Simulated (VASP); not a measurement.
# CePt3 (Pm-3m) in VASP: relaxation of cell and atoms with PBEsol

Aim: the relaxation of cell and atoms of CePt3 with PBEsol.

Everything below comes from runs of VASP 6.6.1. Logs are shortened: lines on timing, memory, paths and dates and some standing lists are left out, and cuts for length are marked.

## 1. The cell of the first run

Symmetry: Pm-3m, No. 221, cubic system. Conventional cell: a = 4.280 Å, b = 4.280 Å, c = 4.280 Å, α = 90.00°, β = 90.00°, γ = 90.00°. Ce (site symmetry m-3m) has 12 Pt at 3.03 Å within 4.0 Å. Within 4.0 Å of Pt (site symmetry 4/mmm) lie 4 Ce at 3.03 Å and 8 Pt at 3.03 Å.

## 2. Relaxation of cell and atoms, PBEsol

File INCAR:

```
  PREC = Accurate
  ENCUT = 500
  EDIFF = 1E-7
  ISMEAR = -1
  SIGMA = 0.1
  LREAL = F
  LASPH = T
  NELM = 200
  ALGO = Normal
  ISIF = 3
  LWAVE = F
  LCHARG = F
  GGA = PS
  IBRION = 2
  NSW = 60
  EDIFFG = -0.01
  GGA_COMPAT = F
  NELMIN = 4
  LMAXMIX = 6
```

File KPOINTS:

```
Automatic mesh
0
Gamma
  4 4 4
  0.5 0.5 0.5
```

File POSCAR:

```
CePt3
1.0
    4.2795710000      0.0000000000      0.0000000000
    0.0000000000      4.2795710000      0.0000000000
    0.0000000000      0.0000000000      4.2795710000
Ce Pt
1 3
Direct
    0.0000000000      0.0000000000      0.0000000000
    0.0000000000      0.5000000000      0.5000000000
    0.5000000000      0.0000000000      0.5000000000
    0.5000000000      0.5000000000      0.0000000000
```

Potentials or basis: VASP PAW PBE potentials, release 64 (Ce, Pt).

The run is started by

```console
$ cat potpaw_PBE.64/Ce/POTCAR potpaw_PBE.64/Pt/POTCAR > POTCAR
$ mpirun -np 1 vasp_std > vasp.out
```

OUTCAR:

```text
PREC = Accurate
   ENCUT = 500
   EDIFF = 1E-7
   ISMEAR = -1
   LREAL = F
   LASPH = T
   NELM = 200
   ISIF = 3
   GGA = PS
   IBRION = 2
   NSW = 60
   EDIFFG = -0.01
   NELMIN = 4

 ion  position               nearest neighbor table
   1  0.000  0.000  0.000-   2 3.03   3 3.03   4 3.03   2 3.03   3 3.03   2 3.03   4 3.03   2 3.03
                             3 3.03   4 3.03   3 3.03   4 3.03
   2  0.000  0.500  0.500-   1 3.03   3 3.03   4 3.03   1 3.03   4 3.03   1 3.03   3 3.03   1 3.03
                             3 3.03   4 3.03   4 3.03   3 3.03
   3  0.500  0.000  0.500-   1 3.03   2 3.03   4 3.03   1 3.03   4 3.03   2 3.03   4 3.03   4 3.03
                             1 3.03   2 3.03   1 3.03   2 3.03
   4  0.500  0.500  0.000-   1 3.03   2 3.03   3 3.03   2 3.03   3 3.03   1 3.03   3 3.03   3 3.03
                             1 3.03   2 3.03   2 3.03   1 3.03

  LATTYP: Found a simple cubic cell.
 ALAT       =     4.2795710000

  Lattice vectors:

 A1 = (   4.2795710000,   0.0000000000,   0.0000000000)
 A2 = (   0.0000000000,   4.2795710000,   0.0000000000)
 A3 = (   0.0000000000,   0.0000000000,   4.2795710000)

Analysis of symmetry for initial positions (statically):
=====================================================================
 Subroutine PRICEL returns:
 Original cell was already a primitive cell.

 Routine SETGRP: Setting up the symmetry group for a
 simple cubic supercell.

 Subroutine GETGRP returns: Found 48 space group operations
 (whereof 48 operations were pure point group operations)
 out of a pool of 48 trial point group operations.

The static configuration has the point symmetry O_h .

Analysis of symmetry for dynamics (positions and initial velocities):
=====================================================================
 Subroutine PRICEL returns:
 Original cell was already a primitive cell.

 Routine SETGRP: Setting up the symmetry group for a
 simple cubic supercell.

 Subroutine GETGRP returns: Found 48 space group operations
 (whereof 48 operations were pure point group operations)
 out of a pool of 48 trial point group operations.

The dynamic configuration has the point symmetry O_h .

 Subroutine INISYM returns: Found 48 space group operations
 (whereof 48 operations are pure point group operations),
 and found     1 'primitive' translations

----------------------------------------------------------------------------------------

                                     Primitive cell

  volume of cell :      78.3792

  direct lattice vectors                    reciprocal lattice vectors
     4.279571000  0.000000000  0.000000000     0.233668281  0.000000000  0.000000000
     0.000000000  4.279571000  0.000000000     0.000000000  0.233668281  0.000000000
     0.000000000  0.000000000  4.279571000     0.000000000  0.000000000  0.233668281

  length of vectors
     4.279571000  4.279571000  4.279571000     0.233668281  0.233668281  0.233668281

  position of ions in fractional coordinates (direct lattice)
     0.000000000  0.000000000  0.000000000
     0.000000000  0.500000000  0.500000000
     0.500000000  0.000000000  0.500000000
     0.500000000  0.500000000  0.000000000

  ion indices of the primitive-cell ions
   primitive index   ion index
                 1           1
                 2           2
                 3           3
                 4           4

----------------------------------------------------------------------------------------

 KPOINTS: Automatic mesh

Automatic generation of k-mesh.
 Grid dimensions read from file:
 generate k-points for:    4    4    4

 Generating k-lattice:

  Cartesian coordinates                     Fractional coordinates (reciprocal lattice)
     0.058417070  0.000000000  0.000000000     0.250000000  0.000000000  0.000000000
     0.000000000  0.058417070  0.000000000     0.000000000  0.250000000  0.000000000
     0.000000000  0.000000000  0.058417070     0.000000000  0.000000000  0.250000000

  Length of vectors
     0.058417070  0.058417070  0.058417070

  Shift w.r.t. Gamma in fractional coordinates (k-lattice)
     0.500000000  0.500000000  0.500000000

 Subroutine IBZKPT returns following result:
 ===========================================

 Found      4 irreducible k-points:

 Following reciprocal coordinates:
            Coordinates               Weight
  0.125000  0.125000  0.125000      8.000000
  0.375000  0.125000  0.125000     24.000000
  0.375000  0.375000  0.125000     24.000000
  0.375000  0.375000  0.375000      8.000000
   k-points           NKPTS =      4   k-points in BZ     NKDIM =      4   number of bands    NBANDS=     25
   number of dos      NEDOS =    301   number of ions     NIONS =      4
   total plane-waves  NPLWV =  32768
   dimension x,y,z NGX =    32 NGY =   32 NGZ =   32
   dimension x,y,z NGXF=    64 NGYF=   64 NGZF=   64
   ions per type =               1   3
   NGX,Y,Z   is equivalent  to a cutoff of  12.43, 12.43, 12.43 a.u.
   NGXF,Y,Z  is equivalent  to a cutoff of  24.86, 24.86, 24.86 a.u.
 SYSTEM =  unknown system
   PREC   = accura    normal or accurate (medium, high low for compatibility)
   ISTART =      0    job   : 0-new  1-cont  2-samecut
   ICHARG =      2    charge: 1-file 2-atom 10-const
   ISPIN  =      1    spin polarized calculation?
   LNONCOLLINEAR =      F non collinear calculations
   LSORBIT =      F    spin-orbit coupling
   LASPH  =      T    aspherical Exc in radial PAW
   ENCUT  =  500.0 eV  36.75 Ry    6.06 a.u.   7.80  7.80  7.80*2*pi/ulx,y,z
   NELM   =    200;   NELMIN=  4; NELMDL= -5     # of ELM steps
   EDIFF  = 0.1E-06   stopping-criterion for ELM
   LREAL  =      F    real-space projection
   EDIFFG = -.1E-01   stopping-criterion for IOM
   NSW    =     60    number of steps for IOM
   IBRION =      2    ionic relax: 0-MD 1-quasi-New 2-CG
   NFREE  =      1    steps in history (QN), initial steepest desc. (CG)
   ISIF   =      3    stress and relaxation
   ISYM   =      2    0-nonsym 1-usesym 2-fastsym
   POTIM  = 0.5000    time-step for ionic-motion
   TEBEG  =    0.0;   TEEND  =   0.0 temperature during run
   PSTRESS=    0.0 pullay stress
   NELECT =      42.0000    total number of electrons
   NUPDOWN=      -1.0000    fix difference up-down
   EMIN   =  10.00;   EMAX   =-10.00  energy-range for DOS
   EFERMI =   0.00;   METHOD = LEGACY
   ISMEAR =    -1;   SIGMA  =   0.10  broadening in eV -4-tet -1-fermi 0-gaus
   EFERMI_NEDOS =   21; number of points for ismear=-14 and -15
   IALGO  =     38    algorithm
   IMIX   =      4    mixing-type and parameters
     AMIX     =   0.40;   BMIX     =  1.00
     AMIX_MAG =   1.60;   BMIX_MAG =  1.00
  volume/ion in A,a.u.               =      19.59       132.23
  Fermi-wavevector in a.u.,A,eV,Ry     =   1.329712  2.512792 24.056935  1.768135
  Thomas-Fermi vector in A             =   2.458854
   LORBIT       =      0    0 simple, 1 ext, 2 COOP (PROOUT), +10 PAW based schemes
   GGA     = PS    functional components
   LHFCALC =     F    Hartree Fock is set to
   AEXX    =    0.0000 exact exchange contribution
   IVDW    =     0    specifies the selected vdW correction
   LEPSILON=     F    determine dielectric tensor
   LRPA    =     F    only Hartree local field effects (RPA)
 conjugate gradient relaxation of ions
 non-spin polarized calculation
  energy-cutoff  :      500.00
  volume of cell :       78.38
 maximum number of plane-waves:      2003
 NGX is ok and might be reduce to    32
   NGX = 15   NGY = 15   NGZ = 15

--------------------------------------- Ionic step        1  -------------------------------------------

 number of electron      42.0000003 magnetization

 Free energy of the ion-electron system (eV)
  ---------------------------------------------------
  ext. energy  EPLUGINS =         0.00000000
  ---------------------------------------------------
  free energy    TOTEN  =       -30.77705929 eV

  energy without entropy =      -30.62065420  energy(sigma->0) =      -30.69885674

 E-fermi :   9.0622     XC(G=0): -12.3341

 val. band max:        8.5158827258   @ k =   0.1250   0.1250   0.1250
 cond. band min:       9.0920268626   @ k =   0.1250   0.1250   0.1250
 fundamental gap:      0.5761441368
 Fermi energy:         9.0621626964

 k-point     1 :       0.1250    0.1250    0.1250
  band No.  band energies     occupation
      1     -25.4276      2.00000
      2      -8.2616      2.00000
      3      -8.2089      2.00000
      4      -8.2089      2.00000
      5       1.9682      2.00000
      6       3.8013      2.00000
[... 17 lines left out ...]
     24       9.2921      0.18238
     25       9.3906      0.07222
[... 218 lines left out ...]
 POSITION                                       TOTAL-FORCE (eV/Angst)
 -----------------------------------------------------------------------------------
      0.00000      0.00000      0.00000        -0.000000     -0.000000      0.000000
      0.00000      2.05738      2.05738         0.000000      0.000000      0.000000
      2.05738     -0.00000      2.05738         0.000000      0.000000      0.000000
      2.05738      2.05738     -0.00000        -0.000000     -0.000000      0.000000
 -----------------------------------------------------------------------------------
    total drift:                                0.000000     -0.000000     -0.000000

  FREE ENERGIE OF THE ION-ELECTRON SYSTEM (eV)
  ---------------------------------------------------
  free  energy   TOTEN  =       -31.3195624794 eV

  energy  without entropy=      -31.1937108444  energy(sigma->0) =      -31.25663666

--------------------------------------- Ionic step        5  -------------------------------------------

 number of electron      41.9999990 magnetization

 Free energy of the ion-electron system (eV)
  ---------------------------------------------------
  ext. energy  EPLUGINS =         0.00000000
  ---------------------------------------------------
  free energy    TOTEN  =       -31.31974216 eV

  energy without entropy =      -31.19454732  energy(sigma->0) =      -31.25714474

 E-fermi :  11.0041     XC(G=0): -13.0123

 val. band max:       10.9974371568   @ k =   0.3750   0.3750   0.3750
 cond. band min:      11.2376035733   @ k =   0.1250   0.1250   0.1250
 fundamental gap:      0.2401664164
 Fermi energy:        11.0040726188

 k-point     1 :       0.1250    0.1250    0.1250
  band No.  band energies     occupation
      1     -23.5010      2.00000
      2      -6.4883      2.00000
      3      -6.3908      2.00000
      4      -6.3908      2.00000
      5       3.0214      2.00000
      6       4.7076      2.00000
[... 17 lines left out ...]
     24      11.2530      0.15326
     25      11.3825      0.04444
[... 104 lines left out ...]
 POSITION                                       TOTAL-FORCE (eV/Angst)
 -----------------------------------------------------------------------------------
      0.00000      0.00000      0.00000        -0.000000      0.000000      0.000000
      0.00000      2.05573      2.05573         0.000000      0.000000      0.000000
      2.05573     -0.00000      2.05573         0.000000     -0.000000      0.000000
      2.05573      2.05573     -0.00000        -0.000000      0.000000      0.000000
 -----------------------------------------------------------------------------------
    total drift:                                0.000000     -0.000000     -0.000000

  FREE ENERGIE OF THE ION-ELECTRON SYSTEM (eV)
  ---------------------------------------------------
  free  energy   TOTEN  =       -31.3197421609 eV

  energy  without entropy=      -31.1945473188  energy(sigma->0) =      -31.25714474

 reached required accuracy - stopping structural energy minimisation
```

Run time: 4 min. Hardware: 1 thread of Intel Xeon 8481C, shared host; peak memory 0.19 GiB.

What came out:

* Free energy: -31.3197 eV
* Relaxed volume: 17.38 Å³/atom
* Relaxed cell: a = 4.111 Å, b = 4.111 Å, c = 4.111 Å, α = 90.00°, β = 90.00°, γ = 90.00°
* Space group after relaxing (to 0.1 Å): Pm-3m (No. 221)
* Energy gained by relaxing: 135.7 meV/atom
* Ionic steps: 5
* Pressure after relaxing: 0.1 GPa

The path:
```
step  energy change (eV)  largest force (eV/Å)  pressure (GPa)  volume (Å³)
   1              0.0000                0.0000          -17.35        78.38
   2              1.6605                0.0000           67.53        56.69
   3             -0.5405                0.0000           -1.42        70.03
   4             -0.5425                0.0000           -0.40        69.67
   5             -0.5427                0.0000            0.07        69.50
```

Final structure:
```
Ce Pt
1.0
     4.11146    0.00000    0.00000
     0.00000    4.11146    0.00000
     0.00000    0.00000    4.11146
Ce Pt
1 3
Cartesian
  0.0000 0.0000 0.0000
  0.0000 2.0557 2.0557
  2.0557 0.0000 2.0557
  2.0557 2.0557 0.0000
```

Caveat: the k points lie up to 0.38 Å⁻¹ apart in the final cell; the highest band is partly filled, so the run has too few bands; the PAW data sets were made with another functional, which shifts forces and pressure a little; spin-orbit coupling is left out, which moves the levels of the heavy elements; semilocal functionals describe open f shells poorly, which spoils levels, moments and volumes. Spin polarisation is off, so any magnetic state and its effect on volume and gap are missing.
